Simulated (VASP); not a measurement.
Level of the run: optB88-vdW, VASP's PBE PAW potentials (set 64) (plane waves; VASP).

The input files of a VASP run:

File KPOINTS:
```
Automatic mesh
0
Gamma
8 8 8
0 0 0
```

INCAR:
```
SYSTEM = ZnSe
PREC = Accurate; ENCUT = 520; LREAL = .FALSE.
LASPH = .TRUE.
EDIFF = 1E-7; NELM = 100; ALGO = Normal
LMAXMIX = 4
ISMEAR = 0; SIGMA = 0.05
GGA = BO; LUSE_VDW = .TRUE.; AGGAC = 0.0
PARAM1 = 0.1833333333; PARAM2 = 0.22
ISIF = 2
LWAVE = .FALSE.; LCHARG = .FALSE.
```

**POSCAR**
```
ZnSe
1
    0.0000000000     2.8627958049     2.8627958049
    2.8627958049     0.0000000000     2.8627958049
    2.8627958049     2.8627958049     0.0000000000
Zn Se
1 1
Direct
  1.0000000000   0.0000000000   0.0000000000
  0.2500000000   0.2500000000   0.2500000000
```

POTCAR, in this order: Zn Se (PBE.64 set). Program: vasp_std.

Task: What will the output report for the number of irreducible k-points (NKPTS), largest plane-wave count, number of space-group operations, FFT grid (NGX, NGY, NGZ)?

Result: 
- number of irreducible k-points (NKPTS): 29
- largest plane-wave count: 1283
- number of space-group operations: 24
- FFT grid (NGX, NGY, NGZ): 30 × 30 × 30

The compound is ZnSe in the zinc blende structure. It was relaxed first.
